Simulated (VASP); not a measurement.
## VASP 6.6.1 run: MgS

INCAR

```
LWAVE = .FALSE.
ISIF = 2
IBRION = -1
NELECT = 5
ISMEAR = -1
ENCUT = 520
NELM = 97
SIGMA = 0.02
PREC = Accurate
GGA = PE
LCHARG = .FALSE.
LREAL = .FALSE.
NSW = 0
LASPH = .TRUE.
NBANDS = 11
EDIFF = 1E-7
```

KPOINTS

```
KPOINTS created by Atomic Simulation Environment
0
Gamma
8 8 8
0 0 0
```

POSCAR

```
Mg S
 1.0000000000000000
     0.0000000000000000    2.8308768411999998    2.8591856095999999
     2.8308768411999998    0.0000000000000000    2.8591856095999999
     2.8308768411999998    2.8308768411999998    0.0000000000000000
 Mg  S
   1   1
Cartesian
  0.0000000000000000  0.0000000000000000  0.0000000000000000
  1.4154384205999997  1.4154384205999997  1.4295928047999999
```

The recommended PBE PAW datasets give the neutral cell 8 valence electrons.

Command

```
mpirun -np 1 vasp_std
```

OSZICAR

```
N       E                     dE             d eps       ncg     rms          rms(c)
DAV:   1     0.990551592695E+01    0.99055E+01   -0.16755E+03  1322   0.287E+02
DAV:   2    -0.593623867621E+01   -0.15842E+02   -0.15494E+02  1650   0.611E+01
DAV:   3    -0.678899554822E+01   -0.85276E+00   -0.84769E+00  1603   0.147E+01
DAV:   4    -0.679790291356E+01   -0.89074E-02   -0.89050E-02  1568   0.176E+00
DAV:   5    -0.679803384303E+01   -0.13093E-03   -0.13093E-03  1701   0.211E-01    0.654E+00
DAV:   6    -0.688761935089E+01   -0.89586E-01   -0.91444E+00  1506   0.860E+00    0.133E+00
DAV:   7    -0.690327955838E+01   -0.15660E-01   -0.56809E-01  1536   0.340E+00    0.123E+00
DAV:   8    -0.698782452366E+01   -0.84545E-01   -0.47308E-02  1379   0.108E+00    0.421E-01
DAV:   9    -0.699755419475E+01   -0.97297E-02   -0.45185E-03  1529   0.404E-01    0.110E-01
DAV:  10    -0.699724544500E+01    0.30875E-03   -0.11536E-03  1583   0.115E-01    0.241E-02
DAV:  11    -0.699725888585E+01   -0.13441E-04   -0.58486E-05  1502   0.489E-02    0.244E-02
DAV:  12    -0.699725468657E+01    0.41993E-05   -0.24589E-05  1606   0.185E-02    0.555E-03
DAV:  13    -0.699725465800E+01    0.28572E-07   -0.17347E-06  1581   0.533E-03    0.285E-03
DAV:  14    -0.699725459821E+01    0.59790E-07   -0.12109E-07  1537   0.148E-03
   1 F= -.69972546E+01 E0= -.69941850E+01  d E =-.613914E-02
```

From OUTCAR

```
k-points           NKPTS =     59   k-points in BZ     NKDIM =     59   number of bands    NBANDS=     11

   NELECT =       5.0000    total number of electrons

   dimension x,y,z NGX =    30 NGY =   30 NGZ =   30
   dimension x,y,z NGXF=    60 NGYF=   60 NGZF=   60

  energy-cutoff  :      520.00
  volume of cell :       45.83
      direct lattice vectors                 reciprocal lattice vectors
     0.000000000  2.830876841  2.859185610    -0.176623721  0.176623721  0.174874971
     2.830876841  0.000000000  2.859185610     0.176623721 -0.176623721  0.174874971
     2.830876841  2.830876841  0.000000000     0.176623721  0.176623721 -0.174874971

 k-points in reciprocal lattice and weights: KPOINTS created by Atomic Simulation Env
   0.00000000  0.00000000  0.00000000       0.002
   0.12500000  0.00000000  0.00000000       0.016
   0.25000000  0.00000000  0.00000000       0.016
   0.37500000  0.00000000  0.00000000       0.016
   0.50000000  0.00000000  0.00000000       0.008
   0.12500000  0.12500000  0.00000000       0.004
   0.25000000  0.12500000  0.00000000       0.016
   0.37500000  0.12500000  0.00000000       0.016
   ...

 E-fermi :  -2.0264

 k-point     1 :       0.0000    0.0000    0.0000
  band No.  band energies     occupation
      1     -12.9414      2.00000
      2      -1.4943      0.00000
      3      -1.4787      0.00000
      4      -1.4787      0.00000
      5       5.8747      0.00000
      6       9.5899      0.00000
      7       9.6236      0.00000
      8       9.6236      0.00000
      9      11.9559      0.00000
     10      12.0911      0.00000
     11      16.8523      0.00000

 k-point     2 :       0.1250    0.0000    0.0000
  band No.  band energies     occupation
      1     -12.8973      2.00000
      2      -1.7566      0.00000
      3      -1.5176      0.00000
      4      -1.5045      0.00000
      5       6.2643      0.00000
      6       9.4677      0.00000
      7       9.7544      0.00000
      8       9.7805      0.00000
      9      11.7887      0.00000
     10      11.9028      0.00000
     11      16.7865      0.00000

 k-point     3 :       0.2500    0.0000    0.0000
  band No.  band energies     occupation
      1     -12.7874      2.00000
      2      -2.3419      2.00000
      3      -1.5850      0.00000
      4      -1.5653      0.00000
      5       6.9784      0.00000
      6       9.4800      0.00000
      7       9.9028      0.00000
      8       9.9590      0.00000
      9      11.8989      0.00000
     10      11.9456      0.00000
     11      15.8923      0.00000

 k-point     4 :       0.3750    0.0000    0.0000
  band No.  band energies     occupation
      1     -12.6722      2.00000
      2      -2.8588      2.00000
      3      -1.6498      0.00000
      4      -1.6238      0.00000
      5       7.2282      0.00000
      6       9.7458      0.00000
      7       9.8258      0.00000
      8      10.2321      0.00000
      9      12.7979      0.00000
     10      12.8194      0.00000
     11      15.4302      0.00000

 k-point     5 :       0.5000    0.0000    0.0000
  band No.  band energies     occupation
      1     -12.6227      2.00000
      2      -3.0589      2.00000
      3      -1.6760      0.00000
      4      -1.6475      0.00000
      5       7.2193      0.00000
      6       9.6424      0.00000
      7       9.7255      0.00000
      8      10.7990      0.00000
      9      13.5292      0.00000
     10      13.5897      0.00000
     11      15.8132      0.00000

 ...

  Total      -18.0942811    -18.0942811    -17.8357257      0.0000000      0.0000000      0.0000000
  in kB     -632.6122822   -632.6122822   -623.5726669      0.0000000      0.0000000      0.0000000
  external PRESSURE =    -629.5990771 kB  Pullay stress =       0.0000000 kB

 POSITION                                       TOTAL-FORCE (eV/Angst)
 -----------------------------------------------------------------------------------
      0.00000      0.00000      0.00000         0.000000      0.000000     -0.000000
      1.41544      1.41544      1.42959        -0.000000     -0.000000      0.000000
 -----------------------------------------------------------------------------------
    total drift:                                0.000000      0.000000     -0.000000

  FREE ENERGIE OF THE ION-ELECTRON SYSTEM (eV)
  ---------------------------------------------------
  free  energy   TOTEN  =        -6.9972545982 eV

  energy  without entropy=       -6.9911154554  energy(sigma->0) =       -6.99418503
```

It converged. Results: pressure -63.0 GPa.

These settings aren't sound, so the numbers aren't properties of the crystal.

The fault: wrong number of electrons.

On sound settings PBE gives a gap of 3.40 eV on its mesh and a pressure of 0.3 GPa for the intended cell.

The run took about 28 s on one core of a shared host (Intel Xeon Platinum 8488C) and held 0.18 GiB at most.
